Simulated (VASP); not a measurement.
# LaTiO3 (Pm-3m) in VASP: single point with r2SCAN+U

Aim: the single point of LaTiO3 with r2SCAN+U.

All numbers are computed with VASP 6.6.1; they aren't measurements. Logs are shortened: lines on timing, memory, paths and dates and some standing lists are left out, and cuts for length are marked.

## (1) The cell of the first run

The structure is cubic, space group Pm-3m (No. 221). Conventional cell: a = 3.920 Å, b = 3.920 Å, c = 3.920 Å, α = 90.00°, β = 90.00°, γ = 90.00°. Within 3.7 Å of La (site symmetry m-3m) lie 12 O at 2.77 Å and 8 Ti at 3.39 Å. Ti (site symmetry m-3m) has 6 O at 1.96 Å within 2.6 Å. Within 2.6 Å of O (site symmetry 4/mmm) lie 2 Ti at 1.96 Å.

## (2) Single point, r2SCAN+U, collinear spin

Contents of POSCAR:

```
LaTiO3
1.0
    3.9200046000      0.0000000000      0.0000000000
    0.0000000000      3.9200046000      0.0000000000
    0.0000000000      0.0000000000      3.9200046000
La Ti O
1 1 3
Direct
    0.0000000000      0.0000000000      0.0000000000
    0.5000000000      0.5000000000      0.5000000000
    0.0000000000      0.5000000000      0.5000000000
    0.5000000000      0.5000000000      0.0000000000
    0.5000000000      0.0000000000      0.5000000000
```

Contents of INCAR.step1:

```
SYSTEM = LaTiO3
PREC = Accurate
ENCUT = 910
ISMEAR = 0
SIGMA = 0.05
LREAL = .FALSE.
LASPH = .TRUE.
NELM = 200
ISPIN = 2
MAGMOM = 0 1 0 0 0
LMAXMIX = 6
LDAU = .TRUE.
LDAUTYPE = 2
LDAUL = -1 2 -1
LDAUU = 0 2 0
LDAUJ = 0 0 0
NBANDS = 32
GGA = PE
ALGO = Normal
EDIFF = 1E-5
LWAVE = .TRUE.
LCHARG = .FALSE.
GGA_COMPAT = .FALSE.
```

Contents of INCAR.step2:

```
SYSTEM = LaTiO3
PREC = Accurate
ENCUT = 910
EDIFF = 1E-6
ISMEAR = 0
SIGMA = 0.05
LREAL = .FALSE.
LASPH = .TRUE.
NELM = 200
ALGO = Normal
ISIF = 2
LWAVE = .FALSE.
LCHARG = .FALSE.
ISPIN = 2
MAGMOM = 0 1 0 0 0
LORBIT = 11
LMAXMIX = 6
LDAU = .TRUE.
LDAUTYPE = 2
LDAUL = -1 2 -1
LDAUU = 0 2 0
LDAUJ = 0 0 0
LDAUPRINT = 1
METAGGA = R2SCAN
LMIXTAU = .TRUE.
NBANDS = 32
ISTART = 1
GGA_COMPAT = .FALSE.
```

Contents of KPOINTS:

```
Automatic mesh
0
G
  5 5 5
  0 0 0
```

Potentials or basis: VASP PAW PBE potentials, release 64 (La, Ti_sv, O_h).

On the command line:

```bash
$ cat potpaw_PBE.64/La/POTCAR potpaw_PBE.64/Ti_sv/POTCAR potpaw_PBE.64/O_h/POTCAR > POTCAR
$ cp INCAR.step1 INCAR
$ mpirun -np 1 vasp_std > vasp.out
$ cp INCAR.step2 INCAR
$ mpirun -np 1 vasp_std > vasp.out
```

OUTCAR:

```text
SYSTEM = LaTiO3
   PREC = Accurate
   ENCUT = 910
   EDIFF = 1E-6
   ISMEAR = 0
   LREAL = .FALSE.
   LASPH = .TRUE.
   NELM = 200
   ISIF = 2
   ISPIN = 2
   LORBIT = 11
   METAGGA = R2SCAN
   ISTART = 1

 ion  position               nearest neighbor table
   1  0.000  0.000  0.000-
   2  0.500  0.500  0.500-   3 1.96   4 1.96   5 1.96   4 1.96   5 1.96   3 1.96
   3  0.000  0.500  0.500-   2 1.96   2 1.96
   4  0.500  0.500  0.000-   2 1.96   2 1.96
   5  0.500  0.000  0.500-   2 1.96   2 1.96

  LATTYP: Found a simple cubic cell.
 ALAT       =     3.9200046000

  Lattice vectors:

 A1 = (   3.9200046000,   0.0000000000,   0.0000000000)
 A2 = (   0.0000000000,   3.9200046000,   0.0000000000)
 A3 = (   0.0000000000,   0.0000000000,   3.9200046000)

Analysis of symmetry for initial positions (statically):
=====================================================================
 Subroutine PRICEL returns:
 Original cell was already a primitive cell.

 Routine SETGRP: Setting up the symmetry group for a
 simple cubic supercell.

 Subroutine GETGRP returns: Found 48 space group operations
 (whereof 48 operations were pure point group operations)
 out of a pool of 48 trial point group operations.

The static configuration has the point symmetry O_h .

Analysis of symmetry for dynamics (positions and initial velocities):
=====================================================================
 Subroutine PRICEL returns:
 Original cell was already a primitive cell.

 Routine SETGRP: Setting up the symmetry group for a
 simple cubic supercell.

 Subroutine GETGRP returns: Found 48 space group operations
 (whereof 48 operations were pure point group operations)
 out of a pool of 48 trial point group operations.

The dynamic configuration has the point symmetry O_h .

Analysis of structural, dynamic, and magnetic symmetry:
=====================================================================
 Subroutine PRICEL returns:
 Original cell was already a primitive cell.

 Routine SETGRP: Setting up the symmetry group for a
 simple cubic supercell.

 Subroutine GETGRP returns: Found 48 space group operations
 (whereof 48 operations were pure point group operations)
 out of a pool of 48 trial point group operations.

The overall configuration has the point symmetry O_h .

 Subroutine INISYM returns: Found 48 space group operations
 (whereof 48 operations are pure point group operations),
 and found     1 'primitive' translations

----------------------------------------------------------------------------------------

                                     Primitive cell

  volume of cell :      60.2365

  direct lattice vectors                    reciprocal lattice vectors
     3.920004600  0.000000000  0.000000000     0.255101741  0.000000000  0.000000000
     0.000000000  3.920004600  0.000000000     0.000000000  0.255101741  0.000000000
     0.000000000  0.000000000  3.920004600     0.000000000  0.000000000  0.255101741

  length of vectors
     3.920004600  3.920004600  3.920004600     0.255101741  0.255101741  0.255101741

  position of ions in fractional coordinates (direct lattice)
     0.000000000  0.000000000  0.000000000
     0.500000000  0.500000000  0.500000000
     0.000000000  0.500000000  0.500000000
     0.500000000  0.500000000  0.000000000
     0.500000000  0.000000000  0.500000000

  ion indices of the primitive-cell ions
   primitive index   ion index
                 1           1
                 2           2
                 3           3
                 4           4
                 5           5

----------------------------------------------------------------------------------------

 KPOINTS: Automatic mesh

Automatic generation of k-mesh.
 Grid dimensions read from file:
 generate k-points for:    5    5    5

 Generating k-lattice:

  Cartesian coordinates                     Fractional coordinates (reciprocal lattice)
[... 37 lines left out ...]
   ISTART =      1    job   : 0-new  1-cont  2-samecut
   ICHARG =      0    charge: 1-file 2-atom 10-const
   ISPIN  =      2    spin polarized calculation?
   LNONCOLLINEAR =      F non collinear calculations
   LSORBIT =      F    spin-orbit coupling
   LASPH  =      T    aspherical Exc in radial PAW
   ENCUT  =  910.0 eV  66.88 Ry    8.18 a.u.   9.64  9.64  9.64*2*pi/ulx,y,z
   NELM   =    200;   NELMIN=  2; NELMDL=  0     # of ELM steps
   EDIFF  = 0.1E-05   stopping-criterion for ELM
   LREAL  =      F    real-space projection
   EDIFFG = 0.1E-04   stopping-criterion for IOM
   NSW    =      0    number of steps for IOM
   IBRION =     -1    ionic relax: 0-MD 1-quasi-New 2-CG
   NFREE  =      0    steps in history (QN), initial steepest desc. (CG)
   ISIF   =      2    stress and relaxation
   ISYM   =      2    0-nonsym 1-usesym 2-fastsym
   POTIM  = 0.5000    time-step for ionic-motion
   TEBEG  =    0.0;   TEEND  =   0.0 temperature during run
   PSTRESS=    0.0 pullay stress
   NELECT =      41.0000    total number of electrons
   NUPDOWN=      -1.0000    fix difference up-down
   EMIN   =  10.00;   EMAX   =-10.00  energy-range for DOS
   EFERMI =   0.00;   METHOD = LEGACY
   ISMEAR =     0;   SIGMA  =   0.05  broadening in eV -4-tet -1-fermi 0-gaus
   EFERMI_NEDOS =   21; number of points for ismear=-14 and -15
   IALGO  =     38    algorithm
   IMIX   =      4    mixing-type and parameters
     AMIX     =   0.40;   BMIX     =  1.00
     AMIX_MAG =   1.60;   BMIX_MAG =  1.00
  volume/ion in A,a.u.               =      12.05        81.30
  Fermi-wavevector in a.u.,A,eV,Ry     =   1.440068  2.721333 28.215689  2.073795
  Thomas-Fermi vector in A             =   2.558853
   LORBIT       =     11    0 simple, 1 ext, 2 COOP (PROOUT), +10 PAW based schemes
 LDA+U is selected, type is set to LDAUTYPE =  2
   angular momentum for each species LDAUL =    -1    2   -1
   U (eV)           for each species LDAUU =   0.0  2.0  0.0
   J (eV)           for each species LDAUJ =   0.0  0.0  0.0
   METAGGA = R2SCAN    functional components
   LHFCALC =     F    Hartree Fock is set to
   AEXX    =    0.0000 exact exchange contribution
   IVDW    =     0    specifies the selected vdW correction
   LEPSILON=     F    determine dielectric tensor
   LRPA    =     F    only Hartree local field effects (RPA)
 spin polarized calculation
 Gauss-broadening in eV      SIGMA  =   0.05
  energy-cutoff  :      910.00
  volume of cell :       60.24
 maximum number of plane-waves:      3791
 NGX is ok and might be reduce to    40
   NGX = 19   NGY = 19   NGZ = 19

atom =   2  type =  2  l = 2

 onsite density matrix

spin component  1

  0.0794 -0.0000  0.0000  0.0000  0.0000
 -0.0000  0.0794  0.0000  0.0000  0.0000
  0.0000  0.0000  0.2067  0.0000  0.0000
  0.0000  0.0000  0.0000  0.0794 -0.0000
  0.0000  0.0000  0.0000 -0.0000  0.2067

spin component  2

  0.2668  0.0000  0.0000  0.0000  0.0000
  0.0000  0.2668  0.0000  0.0000  0.0000
  0.0000  0.0000  0.2135  0.0000  0.0000
  0.0000  0.0000  0.0000  0.2668 -0.0000
  0.0000  0.0000  0.0000 -0.0000  0.2135

 occupancies and eigenvectors

  o =  0.0794  v =  1.0000  0.0000  0.0000  0.0000  0.0000  0.0000  0.0000  0.0000  0.0000  0.0000      0.0000  0.0000  0.0000  0.0000  0.0000  0.0000  0.0000  0.0000  0.0000  0.0000
  o =  0.0794  v =  0.0000  0.9466 -0.0000  0.3225  0.0000  0.0000  0.0000  0.0000  0.0000  0.0000      0.0000  0.0000  0.0000  0.0000  0.0000  0.0000  0.0000  0.0000  0.0000  0.0000
  o =  0.0794  v =  0.0000  0.3225 -0.0000 -0.9466  0.0000  0.0000  0.0000  0.0000  0.0000  0.0000      0.0000  0.0000  0.0000  0.0000  0.0000  0.0000  0.0000  0.0000  0.0000  0.0000
  o =  0.2067  v =  0.0000 -0.0000 -1.0000  0.0000  0.0017  0.0000  0.0000  0.0000  0.0000  0.0000      0.0000  0.0000  0.0000  0.0000  0.0000  0.0000  0.0000  0.0000  0.0000  0.0000
  o =  0.2067  v =  0.0000 -0.0000  0.0017 -0.0000  1.0000  0.0000  0.0000  0.0000  0.0000  0.0000      0.0000  0.0000  0.0000  0.0000  0.0000  0.0000  0.0000  0.0000  0.0000  0.0000
  o =  0.2135  v =  0.0000  0.0000  0.0000  0.0000  0.0000  0.0000  0.0000 -1.0000  0.0000  0.0055      0.0000  0.0000  0.0000  0.0000  0.0000  0.0000  0.0000  0.0000  0.0000  0.0000
  o =  0.2135  v =  0.0000  0.0000  0.0000  0.0000  0.0000  0.0000  0.0000  0.0055 -0.0000  1.0000      0.0000  0.0000  0.0000  0.0000  0.0000  0.0000  0.0000  0.0000  0.0000  0.0000
  o =  0.2668  v =  0.0000  0.0000  0.0000  0.0000  0.0000  1.0000  0.0000  0.0000  0.0000  0.0000      0.0000  0.0000  0.0000  0.0000  0.0000  0.0000  0.0000  0.0000  0.0000  0.0000
  o =  0.2668  v =  0.0000  0.0000  0.0000  0.0000  0.0000  0.0000 -0.1160  0.0000  0.9932  0.0000      0.0000  0.0000  0.0000  0.0000  0.0000  0.0000  0.0000  0.0000  0.0000  0.0000
  o =  0.2668  v =  0.0000  0.0000  0.0000  0.0000  0.0000  0.0000  0.9932  0.0000  0.1160 -0.0000      0.0000  0.0000  0.0000  0.0000  0.0000  0.0000  0.0000  0.0000  0.0000  0.0000

 number of electron      41.0000011 magnetization      -0.8092771

 Free energy of the ion-electron system (eV)
  ---------------------------------------------------
  ext. energy  EPLUGINS =         0.00000000
  ---------------------------------------------------
  free energy    TOTEN  =       -76.62662390 eV

  energy without entropy =      -76.62542588  energy(sigma->0) =      -76.62602489

 E-fermi :  11.6250     XC(G=0): -12.3899

 val. band max:       11.5711909490   @ k =   0.2000   0.2000   0.2000
 cond. band min:      11.6592552302   @ k =   0.4000   0.0000   0.0000
 fundamental gap:      0.0880642812
 Fermi energy:        11.6250238090

 spin component 1

 k-point     1 :       0.0000    0.0000    0.0000
  band No.  band energies     occupation
      1     -49.1054      1.00000
      2     -24.3977      1.00000
      3     -24.3977      1.00000
      4     -24.3977      1.00000
      5     -23.8999      1.00000
      6     -10.7275      1.00000
[... 339 lines left out ...]
     31      14.6264      0.00000
     32      14.6264      0.00000
 Fermi energy:        11.6250238090

 spin component 2

 k-point     1 :       0.0000    0.0000    0.0000
  band No.  band energies     occupation
      1     -49.8657      1.00000
      2     -25.1510      1.00000
      3     -25.1510      1.00000
      4     -25.1510      1.00000
      5     -23.9710      1.00000
      6     -10.7335      1.00000
[... 339 lines left out ...]
     31      13.9367      0.00000
     32      13.9372      0.00000

------------------------ aborting loop because EDIFF is reached ----------------------------------------

  FORCE on cell =-STRESS in cart. coord.  units (eV):
  Direction    XX          YY          ZZ          XY          YZ          ZX
  --------------------------------------------------------------------------------------
  -------------------------------------------------------------------------------------
  Total        2.0338711      2.0338711      2.0338711     -0.0000000      0.0000000      0.0000000
  in kB       54.0971371     54.0971371     54.0971371     -0.0000000      0.0000000      0.0000000
  external PRESSURE =      54.0971371 kB  Pullay stress =       0.0000000 kB

 VOLUME and BASIS-vectors are now :
 -----------------------------------------------------------------------------
  energy-cutoff  :      910.00
  volume of cell :       60.24
      direct lattice vectors                 reciprocal lattice vectors
     3.920004600  0.000000000  0.000000000     0.255101741  0.000000000  0.000000000
     0.000000000  3.920004600  0.000000000     0.000000000  0.255101741  0.000000000
     0.000000000  0.000000000  3.920004600     0.000000000  0.000000000  0.255101741

 POSITION                                       TOTAL-FORCE (eV/Angst)
 -----------------------------------------------------------------------------------
      0.00000      0.00000      0.00000         0.000000      0.000000      0.000000
      1.96000      1.96000      1.96000         0.000000      0.000000      0.000000
      0.00000      1.96000      1.96000         0.000000      0.000000      0.000000
      1.96000      1.96000      0.00000         0.000000      0.000000      0.000000
      1.96000      0.00000      1.96000         0.000000      0.000000      0.000000
 -----------------------------------------------------------------------------------
    total drift:                               -0.000000     -0.000000     -0.000000

  FREE ENERGIE OF THE ION-ELECTRON SYSTEM (eV)
  ---------------------------------------------------
  free  energy   TOTEN  =       -76.6266239025 eV

  energy  without entropy=      -76.6254258839  energy(sigma->0) =      -76.62602489

 total charge

# of ion       s       p       d       f       tot
--------------------------------------------------
    1        1.975   5.709   0.491   0.223   8.399
    2        2.214   6.299   1.848   0.000  10.361
    3        1.044   2.355   0.000   0.000   3.399
    4        1.044   2.355   0.000   0.000   3.399
    5        1.044   2.355   0.000   0.000   3.399
--------------------------------------------------
tot          7.321  19.073   2.339   0.223  28.956

 magnetization (x)

# of ion       s       p       d       f       tot
--------------------------------------------------
    1        0.000   0.002  -0.054  -0.074  -0.125
    2       -0.006  -0.006  -0.573   0.000  -0.584
    3        0.000   0.012   0.000   0.000   0.013
    4        0.000   0.012   0.000   0.000   0.013
    5        0.000   0.012   0.000   0.000   0.013
--------------------------------------------------
tot         -0.004   0.033  -0.626  -0.074  -0.672
```

Run time: 6.1 min. Hardware: 1 thread of Intel Xeon Platinum 8488C (Sapphire Rapids), shared host; peak memory 0.38 GiB.

What came out:

| Item | Value |
| --- | --- |
| Free energy | -76.6266 eV |
| Pressure | 5.4 GPa |
| Net moment | -0.81 μB per cell |
| Site moments | La -0.12; Ti -0.58; O +0.01 μB |
| Valence electrons inside the program's atomic spheres | La 8.40; Ti 10.36; O 3.40 |

Eigenvalues of the final occupation matrices:
```
    site  spin  trace               eigenvalues
site 2 d     1   0.65  0.08 0.08 0.08 0.21 0.21
site 2 d     2   1.23  0.21 0.21 0.27 0.27 0.27
```

Caveat: the cutoff is under 1.25 times the usual one of these potentials, so pressure, stress and relaxed cells hold a basis-set (Pulay) error; the cell stands under pressure; the PAW data sets were made with another functional, which shifts forces and pressure a little; spin-orbit coupling is left out, which moves the levels of the heavy elements.
